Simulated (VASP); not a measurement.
# TlGaSe2 (P4/mmm) in VASP: a series of runs

Aim: see how the results for TlGaSe2 move with the level of theory and the settings. Levels: HSE06, r2SCAN. Tasks: single point.

Everything below comes from runs of VASP 6.6.1. Logs are shortened: lines on timing, memory, paths and dates and some standing lists are left out, and cuts for length are marked.

## Step 1: The cell of the first run

The structure is tetragonal, space group P4/mmm (No. 123). The conventional cell has a = 4.167 Å, b = 4.167 Å, c = 5.592 Å, α = 90.00°, β = 90.00°, γ = 90.00°. Tl (site symmetry 4/mmm) has 6 Se at 2.80 to 2.95 Å within 3.7 Å. Within 3.7 Å of Se (site symmetry 4/mmm) lie 2 Tl at 2.80 Å and 4 Ga at 2.95 Å. Se (site symmetry 4/mmm) has 2 Ga at 2.80 Å and 4 Tl at 2.95 Å within 3.7 Å. Within 3.7 Å of Ga (site symmetry 4/mmm) lie 6 Se at 2.80 to 2.95 Å.

## Step 2: Single point, HSE06

Contents of POSCAR:

```
TlGaSe2
1.0
    4.1665597905      0.0000000000      0.0000000000
    0.0000000000      4.1665597905      0.0000000000
    0.0000000000      0.0000000000      5.5918656613
Tl Se Ga
1 2 1
Direct
    0.0000000000      0.0000000000      0.0000000000
    0.0000000000      0.0000000000      0.5000000000
    0.5000000000      0.5000000000      0.0000000000
    0.5000000000      0.5000000000      0.5000000000
```

Contents of INCAR.step1:

```
SYSTEM = TlGaSe2
ALGO = Normal
EDIFF = 1E-5
ENCUT = 520
GGA = PE
ISIF = 2
ISMEAR = -1
LASPH = .True.
LREAL = .False.
LWAVE = .True.
NBANDS = 27
NELM = 100
PREC = Accurate
SIGMA = 0.02
```

Contents of INCAR.step2:

```
SYSTEM = TlGaSe2
ALGO = Normal
EDIFF = 1E-7
ENCUT = 520
GGA = PE
HFSCREEN = 0.2079
ISIF = 2
ISMEAR = -1
ISTART = 1
LASPH = .True.
LCHARG = .True.
LELF = .True.
LHFCALC = .True.
LREAL = .False.
LVHAR = .True.
LWAVE = .False.
NBANDS = 27
NELM = 100
PREC = Accurate
PRECFOCK = Normal
SIGMA = 0.02
```

Contents of KPOINTS:

```
k-points
0
Gamma
  4 4 2
  0 0 0
```

Potentials or basis: VASP PAW PBE potentials, release 64 (Tl_d, Se, Ga_d).

On the command line:

```sh
> cat potpaw_PBE.64/Tl_d/POTCAR potpaw_PBE.64/Se/POTCAR potpaw_PBE.64/Ga_d/POTCAR > POTCAR
> cp INCAR.step1 INCAR
> mpirun -np 1 vasp_std > vasp.out
> cp INCAR.step2 INCAR
> mpirun -np 1 vasp_std > vasp.out
```

OUTCAR:

```text
SYSTEM = TlGaSe2
   EDIFF = 1E-7
   ENCUT = 520
   GGA = PE
   HFSCREEN = 0.2079
   ISIF = 2
   ISMEAR = -1
   ISTART = 1
   LASPH = .True.
   LHFCALC = .True.
   LREAL = .False.
   NELM = 100
   PREC = Accurate
   PRECFOCK = Normal

 ion  position               nearest neighbor table
   1  0.000  0.000  0.000-   2 2.80   2 2.80   3 2.95   3 2.95   3 2.95   3 2.95
   2  0.000  0.000  0.500-   1 2.80   1 2.80
   3  0.500  0.500  0.000-   4 2.80   4 2.80   1 2.95   1 2.95   1 2.95   1 2.95
   4  0.500  0.500  0.500-   3 2.80   3 2.80

  LATTYP: Found a simple tetragonal cell.
 ALAT       =     4.1665597905
 C/A-ratio  =     1.3420821835

  Lattice vectors:

 A1 = (   4.1665597905,   0.0000000000,   0.0000000000)
 A2 = (   0.0000000000,   4.1665597905,   0.0000000000)
 A3 = (   0.0000000000,   0.0000000000,   5.5918656613)

Analysis of symmetry for initial positions (statically):
=====================================================================
 Subroutine PRICEL returns:
 Original cell was already a primitive cell.

 Routine SETGRP: Setting up the symmetry group for a
 simple tetragonal supercell.

 Subroutine GETGRP returns: Found 16 space group operations
 (whereof 16 operations were pure point group operations)
 out of a pool of 16 trial point group operations.

The static configuration has the point symmetry D_4h.

Analysis of symmetry for dynamics (positions and initial velocities):
=====================================================================
 Subroutine PRICEL returns:
 Original cell was already a primitive cell.

 Routine SETGRP: Setting up the symmetry group for a
 simple tetragonal supercell.

 Subroutine GETGRP returns: Found 16 space group operations
 (whereof 16 operations were pure point group operations)
 out of a pool of 16 trial point group operations.

The dynamic configuration has the point symmetry D_4h.

 Subroutine INISYM returns: Found 16 space group operations
 (whereof 16 operations are pure point group operations),
 and found     1 'primitive' translations

----------------------------------------------------------------------------------------

                                     Primitive cell

  volume of cell :      97.0760

  direct lattice vectors                    reciprocal lattice vectors
     4.166559791  0.000000000  0.000000000     0.240006156  0.000000000  0.000000000
     0.000000000  4.166559791  0.000000000     0.000000000  0.240006156  0.000000000
     0.000000000  0.000000000  5.591865661     0.000000000  0.000000000  0.178831192

  length of vectors
     4.166559791  4.166559791  5.591865661     0.240006156  0.240006156  0.178831192

  position of ions in fractional coordinates (direct lattice)
     0.000000000  0.000000000  0.000000000
     0.000000000  0.000000000  0.500000000
     0.500000000  0.500000000  0.000000000
     0.500000000  0.500000000  0.500000000

  ion indices of the primitive-cell ions
   primitive index   ion index
                 1           1
                 2           2
                 3           3
                 4           4

----------------------------------------------------------------------------------------

 KPOINTS: k-points

Automatic generation of k-mesh.
 Grid dimensions read from file:
 generate k-points for:    4    4    2

 Generating k-lattice:

  Cartesian coordinates                     Fractional coordinates (reciprocal lattice)
     0.060001539  0.000000000  0.000000000     0.250000000  0.000000000  0.000000000
     0.000000000  0.060001539  0.000000000     0.000000000  0.250000000  0.000000000
     0.000000000  0.000000000  0.089415596     0.000000000  0.000000000  0.500000000

  Length of vectors
     0.060001539  0.060001539  0.089415596

  Shift w.r.t. Gamma in fractional coordinates (k-lattice)
     0.000000000  0.000000000  0.000000000

 Subroutine IBZKPT returns following result:
 ===========================================

 Found     12 irreducible k-points:

 Following reciprocal coordinates:
            Coordinates               Weight
  0.000000  0.000000  0.000000      1.000000
  0.250000  0.000000  0.000000      4.000000
  0.500000  0.000000  0.000000      2.000000
  0.250000  0.250000  0.000000      4.000000
  0.500000  0.250000  0.000000      4.000000
  0.500000  0.500000  0.000000      1.000000
  0.000000  0.000000  0.500000      1.000000
  0.250000  0.000000  0.500000      4.000000
  0.500000  0.000000  0.500000      2.000000
  0.250000  0.250000  0.500000      4.000000
  0.500000  0.250000  0.500000      4.000000
  0.500000  0.500000  0.500000      1.000000
   k-points           NKPTS =     12   k-points in BZ     NKDIM =     32   number of bands    NBANDS=     27
   number of dos      NEDOS =    301   number of ions     NIONS =      4
   total plane-waves  NPLWV =  43008
   dimension x,y,z NGX =    32 NGY =   32 NGZ =   42
   dimension x,y,z NGXF=    64 NGYF=   64 NGZF=   84
   ions per type =               1   2   1
   NGX,Y,Z   is equivalent  to a cutoff of  12.77, 12.77, 12.49 a.u.
   NGXF,Y,Z  is equivalent  to a cutoff of  25.54, 25.54, 24.97 a.u.
 SYSTEM =  TlGaSe2
   PREC   = accura    normal or accurate (medium, high low for compatibility)
   ISTART =      1    job   : 0-new  1-cont  2-samecut
   ICHARG =      0    charge: 1-file 2-atom 10-const
   ISPIN  =      1    spin polarized calculation?
   LNONCOLLINEAR =      F non collinear calculations
   LSORBIT =      F    spin-orbit coupling
   LASPH  =      T    aspherical Exc in radial PAW
   ENCUT  =  520.0 eV  38.22 Ry    6.18 a.u.   7.75  7.75 10.40*2*pi/ulx,y,z
   NELM   =    100;   NELMIN=  2; NELMDL=  0     # of ELM steps
   EDIFF  = 0.1E-06   stopping-criterion for ELM
   LREAL  =      F    real-space projection
   EDIFFG = 0.1E-05   stopping-criterion for IOM
   NSW    =      0    number of steps for IOM
   IBRION =     -1    ionic relax: 0-MD 1-quasi-New 2-CG
   NFREE  =      0    steps in history (QN), initial steepest desc. (CG)
   ISIF   =      2    stress and relaxation
   ISYM   =      3    0-nonsym 1-usesym 2-fastsym
   POTIM  = 0.5000    time-step for ionic-motion
   TEBEG  =    0.0;   TEEND  =   0.0 temperature during run
   PSTRESS=    0.0 pullay stress
   NELECT =      38.0000    total number of electrons
   NUPDOWN=      -1.0000    fix difference up-down
   EMIN   =  10.00;   EMAX   =-10.00  energy-range for DOS
   EFERMI =   0.00;   METHOD = LEGACY
   ISMEAR =    -1;   SIGMA  =   0.02  broadening in eV -4-tet -1-fermi 0-gaus
   EFERMI_NEDOS =   21; number of points for ismear=-14 and -15
   IALGO  =     38    algorithm
   IMIX   =      1    mixing-type and parameters
     AMIX     =   0.40;   BMIX     =  1.00
     AMIX_MAG =   1.60;   BMIX_MAG =  1.00
  volume/ion in A,a.u.               =      24.27       163.78
  Fermi-wavevector in a.u.,A,eV,Ry     =   1.197564  2.263068 19.512923  1.434159
  Thomas-Fermi vector in A             =   2.333476
   LORBIT       =      0    0 simple, 1 ext, 2 COOP (PROOUT), +10 PAW based schemes
   GGA     = PE    functional components
   LHFCALC =     T    Hartree Fock is set to
   PRECFOCK=normal    Normal, Fast or Accurate (Low or Medium for compatibility)
   ENCUT4O =  -1.0   cutoff for four orbital integrals eV
   NKREDX  =     1    reduce k-point grid by
   NKREDY  =     1    reduce k-point grid by
   NKREDZ  =     1    reduce k-point grid by
   AEXX    =    0.2500 exact exchange contribution
   HFSCREEN=    0.2079 screening length (either q_TF or 0.3 A-1)
   HFSCREENC=   0.2079 screening length for correlation (either q_TF or 0.3 A-1)
   ENCUTFOCK=  -1.0 apply spherical cutoff to Coloumb kernel
   IVDW    =     0    specifies the selected vdW correction
   LEPSILON=     F    determine dielectric tensor
   LRPA    =     F    only Hartree local field effects (RPA)
 non-spin polarized calculation
  energy-cutoff  :      520.00
  volume of cell :       97.08
 maximum number of plane-waves:      2636
 NGX is ok and might be reduce to    32
  NGX = 24; NGY = 24; NGZ = 32

 number of electron      37.9999994 magnetization

 Free energy of the ion-electron system (eV)
  ---------------------------------------------------
  ext. energy  EPLUGINS =         0.00000000
  ---------------------------------------------------
  free energy    TOTEN  =       -15.80169998 eV

  energy without entropy =      -15.80168647  energy(sigma->0) =      -15.80169322

 E-fermi :   5.0811     XC(G=0):  -8.2082

 val. band max:        4.9326205794   @ k =   0.0000   0.0000   0.5000
 cond. band min:       5.2484414672   @ k =   0.5000   0.0000   0.0000
 fundamental gap:      0.3158208877
 Fermi energy:         5.0810560813

 k-point     1 :       0.0000    0.0000    0.0000
  band No.  band energies     occupation
      1     -13.3142      2.00000
      2     -13.2851      2.00000
      3     -13.2774      2.00000
      4     -13.2418      2.00000
      5     -13.2418      2.00000
      6     -10.9284      2.00000
[... 19 lines left out ...]
     26      12.7728      0.00000
     27      12.7977      0.00000

 k-point     2 :       0.2500    0.0000    0.0000
  band No.  band energies     occupation
      1     -13.3061      2.00000
      2     -13.2906      2.00000
      3     -13.2731      2.00000
      4     -13.2440      2.00000
      5     -13.2415      2.00000
      6     -10.6395      2.00000
[... 19 lines left out ...]
     26      12.1713      0.00000
     27      12.6618      0.00000

 k-point     3 :       0.5000    0.0000    0.0000
  band No.  band energies     occupation
      1     -13.2987      2.00000
      2     -13.2960      2.00000
      3     -13.2683      2.00000
      4     -13.2462      2.00000
      5     -13.2412      2.00000
      6     -10.2957      2.00000
[... 234 lines left out ...]
      1     -13.3176      2.00000
      2     -13.2730      2.00000
      3     -13.2633      2.00000
      4     -13.2467      2.00000
      5     -13.2439      2.00000
      6     -10.0008      2.00000
[... 19 lines left out ...]
     26      11.0202      0.00000
     27      14.4461      0.00000

 k-point    12 :       0.5000    0.5000    0.5000
  band No.  band energies     occupation
      1     -13.3383      2.00000
      2     -13.2693      2.00000
      3     -13.2596      2.00000
      4     -13.2459      2.00000
      5     -13.2459      2.00000
      6     -10.1861      2.00000
[... 19 lines left out ...]
     26      11.2147      0.00000
     27      14.7815      0.00000

------------------------ aborting loop because EDIFF is reached ----------------------------------------

  FORCE on cell =-STRESS in cart. coord.  units (eV):
  Direction    XX          YY          ZZ          XY          YZ          ZX
  --------------------------------------------------------------------------------------
  -------------------------------------------------------------------------------------
  Total        2.7454457      2.7454457     -4.2349987      0.0000000      0.0000000      0.0000000
  in kB       45.3118170     45.3118170    -69.8959319      0.0000000      0.0000000      0.0000000
  external PRESSURE =       6.9092341 kB  Pullay stress =       0.0000000 kB

 VOLUME and BASIS-vectors are now :
 -----------------------------------------------------------------------------
  energy-cutoff  :      520.00
  volume of cell :       97.08
      direct lattice vectors                 reciprocal lattice vectors
     4.166559791  0.000000000  0.000000000     0.240006156  0.000000000  0.000000000
     0.000000000  4.166559791  0.000000000     0.000000000  0.240006156  0.000000000
     0.000000000  0.000000000  5.591865661     0.000000000  0.000000000  0.178831192

 POSITION                                       TOTAL-FORCE (eV/Angst)
 -----------------------------------------------------------------------------------
      0.00000      0.00000      0.00000         0.000000      0.000000      0.000000
      0.00000      0.00000      2.79593         0.000000      0.000000      0.000000
      2.08328      2.08328      0.00000         0.000000      0.000000      0.000000
      2.08328      2.08328      2.79593         0.000000      0.000000      0.000000
 -----------------------------------------------------------------------------------
    total drift:                                0.000000     -0.000000      0.000001

  FREE ENERGIE OF THE ION-ELECTRON SYSTEM (eV)
  ---------------------------------------------------
  free  energy   TOTEN  =       -15.8016999833 eV

  energy  without entropy=      -15.8016864654  energy(sigma->0) =      -15.80169322
```

It took 38 min on 1 thread of Intel Xeon Platinum 8259CL at 2.50GHz (Skylake/Cascade Lake), shared host; peak memory 0.36 GiB.

What came out:

```
Free energy            : -15.8017 eV
Pressure               : 0.7 GPa
Band gap on the k mesh : zero (bands 19 and 20 overlap by 4.98 eV)
```

Stress tensor (GPa, compression positive):
```
 4.53  0.00  0.00
 0.00  4.53  0.00
 0.00  0.00 -6.99
```

Caveat: the k points lie up to 0.56 Å⁻¹ apart, too coarse for converged energies and pressures of a metal; the PAW data sets were made with another functional, which shifts forces and pressure a little; spin-orbit coupling is left out, which moves the levels of the heavy elements.

[end of part 1 of 2]
